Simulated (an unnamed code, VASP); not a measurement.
# NiTe2 in two plane-wave programs

One calculation is typed for both programs; each brings its own data sets. How far apart do they land? Of the first pair: The structure shown is the start of the unnamed-code relaxation below; VASP solves that cell, so the two are compared at the walk's first step.

Calculated with the unnamed code; plane waves, with VASP 6.6.1 beside it; PBE.

### 1. The starting structure

The cell holds 3 atoms: 1 Ni and 2 Te. Its edges and angles: a = 3.878 Å, b = 3.878 Å, c = 30.324 Å, α = 90.0°, β = 90.0°, γ = 120.0°. Vacuum lies along c. The height across the vacuum is the one that the program set for its solve, not the one typed.

### 2. The unnamed code: relaxation, PBE

The unnamed code runs on its default PAW (the set named soft_2) files.

The two programs are compared at the cell with which this relaxation starts, whose forces are those of its first step.

Contents of input.yaml:

```yaml
crystal:
  lattice:
    - [3.878, 0.0, 0.0]
    - [-1.939, 3.3584465159, 0.0]
    - [0.0, 0.0, 19.26186368]
  atoms:
    - { symbol: Ni, position: [0.0, 0.0, 0.5] }
    - { symbol: Te, position: [0.3333333333, 0.6666666667, 0.5846715493] }
    - { symbol: Te, position: [0.6666666667, 0.3333333333, 0.4153284507] }
  periodic: [true, true, false]
kpoints:
  mp_grid: { grid: [6, 6, 1] }
hamiltonian:
  xc: pbe
scf:
  occupations: { method: fermi_dirac, width: 0.02 }
relax:
  f_tol: 0.01
  max_steps: 80
  cell: {}
output:
  write_density: true
  write_potential: true
  elf: true
  volumetric_format: npy
```

The run is started by

```sh
> dft run input.yaml --threads 8 --pin off --max-ram 14745MiB --backend cpu --events-out ev --progress --plain --runs-dir out
```

Numbers of over 12 decimals in the logs are rounded to 6 here.

What it wrote:

```text
Warning: crystal.periodic: the lattice vector that does not repeat stood 0.000° off the slab's normal, 19.262 Å along it as the deck builds it. The run solves the slab on a vector along the normal, 30.324 Å long, with every atom where it was (on the deck's vector they left 16.00 Å outside them, and the widest stretch free of ions among them is 1.63 Å). A fractional position that the run reports is one of the run's ce [...]
crystal.periodic: the lattice vector that does not repeat stood 0.000° off the slab's normal, 19.262 Å along it as the deck builds it. The run solves the slab on a vector along the normal, 30.324 Å long, with every atom where it was (on the deck's vector they left 16.00 Å outside them, and the widest stretch free of ions among them is 1.63 Å). A fractional position that the run reports is one of the run's cell, which [...]
Engine: dft, aarch64-unknown-linux-gnu
Pseudopotentials: kind: paw
Pseudopotential: Ni, paw, valence charge 18, recommended cutoff 420 eV (normal), Ni.paw
Pseudopotential: Te, paw, valence charge 16, recommended cutoff 420 eV (normal), Te.paw
Functional definition: PBE
  parameter kappa = 0.804
  parameter beta = 0.066725
  exchange = pbe_x(kappa = kappa, mu = beta*pi^2/3)
  correlation = pbe_c(beta = beta)
Crystal: 3 atoms, lattice volume = 394.938 Å³
Basis set: ecut = 420 eV, 7781 PW (Γ), exchange–correlation on 54×54×432 points (8 copies of the dense FFT grid, shifted against one another)
Bands: 30, of which v1, the nominal top of the filled ones, is band 25 counted from 1 (24 counted from 0)
Symmetry: 12 space group operations
Space group: P-3m1 (ITA 164), of the structure as read, at distance tolerance 7.3e-5 Å
k-points: 7 of 36
Non-local potential: Ni, projectors of the file, l = 0: 3, l = 1: 2, l = 2: 3, l = 3: 1
Non-local potential: Te, projectors of the file, l = 0: 2, l = 1: 2, l = 2: 2, l = 3: 2
PAW form: soft (Blöchl's): semilocal exchange-correlation on the pseudo side does not see the compensation charge
PAW one-centre angular grid: Ni, 590 points (default); XC on 64 Gauss nodes
PAW one-centre angular grid: Te, 590 points (default); XC on 64 Gauss nodes
Initial density: superposition of atomic densities (neutral atoms: chi_scale 0, normalization atom), corrected by the library's trained network
Initial wavefunctions: pseudopotential atomic-orbital guess
Functional: x = pbe(κ = 0.804, μ = 0.219515), c = pbe(β = 0.066725)
SCF iter   1: F=—  HF=-19799.405800 eV  |F-HF|=—  |Δ(HF+E_count)|=         —  Δρ=3.11e-3  dr2=5.80e-2  ethr=1.77e-3  ⟨swp⟩=16.0  Hψ=1405  notcnv=0
preconditioner: auto → LDOS  [insulator: Δε(μ)=0.083 eV  Ē_g=6.860 eV  σ=0.020 eV  W_gap=0.62  n_scr=48 (ndim 8)  ℏωp=8.8 eV  f_vac=0.759  D(μ)=8.08/eV (n_scr^D=48)  ε∞_Penn≈2.6  β→1.0]
[...]
SCF iter   8: F=—  HF=-19800.038875 eV  |F-HF|=—  |Δ(HF+E_count)|=   4.71e-5  Δρ=1.82e-5  dr2=1.04e-6  ethr=7.27e-9  ⟨swp⟩=2.0  Hψ=290  notcnv=0
SCF iter   9: F=—  HF=-19800.038876 eV  |F-HF|=—  |Δ(HF+E_count)|=   1.41e-6  Δρ=1.90e-6  dr2=1.17e-8  ethr=2.08e-9  ⟨swp⟩=2.1  Hψ=285  notcnv=0
SCF iter  10: F=—  HF=-19800.038877 eV  |F-HF|=—  |Δ(HF+E_count)|=   1.91e-7  Δρ=1.57e-6  dr2=7.05e-9  ethr=2.35e-11  ⟨swp⟩=3.7  Hψ=448  notcnv=0
SCF iter  11: F=—  HF=-19800.038877 eV  |F-HF|=—  |Δ(HF+E_count)|=   2.06e-8  Δρ=2.29e-7  dr2=1.41e-10  ethr=1.41e-11  ⟨swp⟩=2.6  Hψ=288  notcnv=0
SCF iter  12: F=—  HF=-19800.038877 eV  |F-HF|=—  |Δ(HF+E_count)|=  9.90e-10  Δρ=8.63e-8  dr2=2.40e-11  ethr=1.00e-12  ⟨swp⟩=3.0  Hψ=391  notcnv=0
SCF iter  13: F=-19800.038877 eV  HF=-19800.038877 eV  |F-HF|=8.73e-11  |Δ(HF+E_count)|=  7.46e-10  Δρ=2.25e-8  dr2=1.76e-12  ethr=1.00e-12  ⟨swp⟩=8.9  Hψ=1164  notcnv=0
SCF 7 converged in 13 iterations: F = -19800.038877 eV  dr2 = 1.76e-12
relax step   7: F+E_penalty+E_count = -19800.03887653 eV  Δ(F+E_penalty+E_count) = -1.787e-3 eV  max|allowed force component| = 1.188e-2 eV/Å  Δτ_max = 0.0100 Å  P = -0.099 N/m  Ω = 379.236 Å³  energy of the carried Pulay correction = +5.866e-4 eV  fix = [c, alpha, beta]  reactions: c -0.000 N/m  (13 SCF iters, accepted)
[...]
relax step   8: F+E_penalty+E_count = -19800.03897292 eV  Δ(F+E_penalty+E_count) = -9.639e-5 eV  max|allowed force component| = 5.765e-3 eV/Å  Δτ_max = 0.0009 Å  P = -0.010 N/m  Ω = 378.491 Å³  energy of the carried Pulay correction = +6.150e-4 eV  fix = [c, alpha, beta]  reactions: c -0.000 N/m  (7 SCF iters, dr2 threshold 1.40e-8 eV, accepted)
[...]
relax step   9: F+E_penalty+E_count = -19800.03831724 eV  Δ(F+E_penalty+E_count) = +6.557e-4 eV  max|allowed force component| = 5.678e-3 eV/Å  Δτ_max = 0.0000 Å  P = -0.007 N/m  Ω = 378.491 Å³  fix = [c, alpha, beta]  reactions: c -0.000 N/m  stress off target by 7.42e-3 N/m on what of the cell is left free  SCF on the basis re-selected at this cell (its energy is not comparable with the rows above)  (9 SCF iters)
basis re-selected at this cell: Δ(F+E_penalty+E_count) = +6.557e-4 eV, ΔP = +0.002 N/m vs the last step (what re-selecting the basis moved, of the pressure what is left beyond the Pulay correction that the steps carried, after the strain that the cell walked since its last selection, with what the two solves' SCF thresholds leave and, on support functions, any second-order correction that the steps lacked; it is no m [...]
SCF converged after 9 iterations
Free energy (F): -19800.038317 eV
Harris-Foulkes:  -19800.038317 eV  (|F-HF|=6.88e-10)
Internal energy: -19800.031891 eV  (E = F + TS)
E sigma→0 (E₀):  -19800.035104 eV
Entropy (-TS):   -0.006426 eV (-2.142 meV/atom)
Fermi energy:    -4.291501 eV
--- Per-component energies (eV) ---
  E_band       = -1657.730140
  E_kinetic    = 644.262204
  E_local      = -119361.420386  (includes V_loc(G=0)·N_el)
  E_nonlocal   = 15.695116
  E_hartree    = 59324.346972
  E_xc         = -332.950032
  E_vxc        = -317.034842  (∫ρ·V_xc dr)
  E_paw        = -10955.944527  (= ΣΔE_a)
  E_vpaw       = -1287.926036  (= ΣTr[D̂ρ^β])
  E_aug_tail   = 0.000107  (compensation charges beyond the density's cutoff)
  E_ewald      = 50865.978656
  E_smearing   = -0.006426  (= −TS)
  E_closure    = 0.000000  (closes the sum)
  Σ components = -19800.038317   (vs F -19800.038317, Δ=0.00e0)
--- Forces (eV/Å), atoms counted from 1 ---
  atom   1  Ni     0.00000000    -0.00000000     0.00000000
  atom   2  Te     0.00000000     0.00000000    -0.00567750
  atom   3  Te    -0.00000000    -0.00000000     0.00567750
  max |Σ_I F_I| component: 1.73e-18 eV/Å
--- 2D stress c σ (N/m, compression-positive) ---
       -0.007423      -0.000000      -0.000000
       -0.000000      -0.007423       0.000000
       -0.000000       0.000000      -0.000000
  P = ½ c Tr σ = -0.0074 N/m
--- Band table (eV; the first three rows and the last of 7) ---
  k-point 0: bands = [... 21 lower, -6.2747, -5.2463, -4.1318, -4.1318, -2.9735, -2.9735, -0.7234, -0.4514, ... 1 higher]
  k-point 1: bands = [... 21 lower, -6.4930, -5.5264, -4.8695, -4.7949, -4.1734, -3.0158, -0.3115, -0.1115, ... 1 higher]
  k-point 2: bands = [... 21 lower, -6.7384, -6.4020, -5.8658, -5.7739, -3.9707, -3.1624, -1.0241, 0.2613, ... 1 higher]
  k-point 6: bands = [... 21 lower, -7.3769, -6.7691, -6.2310, -6.2310, -4.1945, -4.1945, -0.0632, 1.8618, ... 1 higher]
  the weakly bound empty levels are not read free of the cell's end (no_gap_told)
--- Relaxed structure (8 steps of the walk, 7 accepted, 1 SCFs on fresh bases) ---
  F+E_penalty+E_count = -19800.03831724 eV   max|allowed force component| = 5.678e-3 eV/Å   (the final SCF, on the basis selected at the relaxed cell)
  cell:  # Å, volume = 378.4908 Å³
    - [3.796392, 0.0, 0]
    - [-1.898196, 3.287772, 0]
    - [0, 0, 30.323727]
  atoms:
    - { symbol: Ni, position: [0, 0, 0.317604] }
    - { symbol: Te, position: [0.333333, 0.666667, 0.362348] }
    - { symbol: Te, position: [0.666667, 0.333333, 0.272860] }
```

The job ended after 8.1 s (8 threads of Arm Neoverse V2, shared host; peak memory 0.83 GiB).

### 3. VASP: single point, PBE, start cell, pair 1

The same cell, functional, mesh and smearing now go to VASP, with its own data sets.

Lines of VASP's logs that name or quote its potential files are left out.

Contents of INCAR:

```
SYSTEM = NiTe2
PREC = Accurate
ENCUT = 520
EDIFF = 1E-06
NELM = 120
ISMEAR = -1
SIGMA = 0.02
LREAL = .FALSE.
ALGO = Normal
GGA = PE
NBANDS = 17
LASPH = .TRUE.
LORBIT = 11
LWAVE = .FALSE.
LCHARG = .FALSE.
ISIF = 2
LDIPOL = .TRUE.
IDIPOL = 3
DIPOL = 0.5 0.5 0.318
LVHAR = .TRUE.
GGA_COMPAT = .FALSE.
NELMDL = -8
```

Contents of POSCAR:

```
NiTe2
1.0
    3.8780000000      0.0000000000      0.0000000000
   -1.9390000000      3.3584470000      0.0000000000
    0.0000000000      0.0000000000     30.3237270000
Ni Te
1 2
Direct
    0.0000000000      0.0000000000      0.3176038354
    0.3333332341      0.6666664682      0.3713878574
    0.6666666170      0.3333332341      0.2638198134
```

Contents of KPOINTS:

```
Automatic mesh
0
Gamma
6 6 1
0 0 0
```

The projector-augmented-wave data sets are Ni and Te (PBE family, release 64).

The run is started by

```sh
> mpirun -np 1 vasp_std
```

What it wrote:

```text
[banner, memory and clock lines left out]
running    1 mpi-ranks, on    1 nodes
 distrk:  each k-point on    1 cores,    1 groups
 distr:  one band on    1 cores,    1 groups

 POSCAR found type information on POSCAR NiTe
 POSCAR found :  2 types and       3 ions
 LDA part: xc-table for (Slater+PW92), standard interpolation
 POSCAR, INCAR and KPOINTS ok, starting setup
 FFT: planning ... GRIDC
 FFT: planning ... GRID_SOFT
 FFT: planning ... GRID
 WAVECAR not read
 entering main loop
       N       E                     dE             d eps       ncg     rms          rms(c)
DAV:   1     0.129039299273E+03    0.12904E+03   -0.65191E+03   238   0.887E+02
DAV:   2     0.584902665541E+00   -0.12845E+03   -0.12345E+03   318   0.197E+02
DAV:   3    -0.124660844005E+02   -0.13051E+02   -0.12858E+02   289   0.638E+01
DAV:   4    -0.129654571264E+02   -0.49937E+00   -0.48417E+00   384   0.132E+01
DAV:   5    -0.129715428360E+02   -0.60857E-02   -0.60851E-02   360   0.136E+00
DAV:   6    -0.129716631574E+02   -0.12032E-03   -0.12032E-03   376   0.138E-01
DAV:   7    -0.129716660173E+02   -0.28599E-05   -0.28596E-05   376   0.226E-02
DAV:   8    -0.129716660805E+02   -0.63188E-07   -0.63221E-07   279   0.284E-03    0.148E+01
DAV:   9    -0.226396692328E+02   -0.96680E+01   -0.53408E+01   246   0.146E+02    0.307E+01
DAV:  10    -0.143157882766E+02    0.83239E+01   -0.10235E+01   298   0.581E+01    0.139E+01
DAV:  11    -0.115854231012E+02    0.27304E+01   -0.76554E+00   306   0.577E+01    0.529E+00
DAV:  12    -0.115541358410E+02    0.31287E-01   -0.13951E+00   307   0.168E+01    0.224E+00
DAV:  13    -0.115409148296E+02    0.13221E-01   -0.49752E-02   316   0.210E+00    0.166E+00
DAV:  14    -0.115356343154E+02    0.52805E-02   -0.32521E-03   359   0.720E-01    0.125E+00
[...]
DAV:  20    -0.115287923501E+02   -0.22579E-04   -0.34664E-05   272   0.109E-01    0.322E-02
DAV:  21    -0.115288349072E+02   -0.42557E-04   -0.15333E-05   326   0.522E-02    0.753E-03
DAV:  22    -0.115288698134E+02   -0.34906E-04   -0.40703E-06   296   0.156E-02    0.414E-03
DAV:  23    -0.115288899700E+02   -0.20157E-04   -0.11687E-06   220   0.543E-03    0.240E-03
DAV:  24    -0.115289012193E+02   -0.11249E-04   -0.32792E-07   254   0.207E-03    0.141E-03
DAV:  25    -0.115289058451E+02   -0.46259E-05   -0.11851E-07   221   0.341E-03    0.327E-03
DAV:  26    -0.115289098451E+02   -0.40000E-05   -0.20506E-07   228   0.736E-03    0.285E-04
DAV:  27    -0.115289105778E+02   -0.73267E-06   -0.36120E-08   256   0.109E-03
   1 F= -.11528911E+02 E0= -.11524171E+02  d E =-.947881E-02
```

(Continued in part 2 of 2.)

[Lines on the potential files, build, host, timing and source positions are cut from VASP's logs without a mark.]

[Logs are printed without paths, hosts, clocks, repeated set-up lines and the standing remarks that a program may print on its own settings, such as how far it seeks lower states.]

[Hosts, paths, dates, database ids (printed as entryN), source tags and the programs' standing remarks are cut or masked in the printed files.]

[VASP runs that did not converge can be left out without a line of their own.]
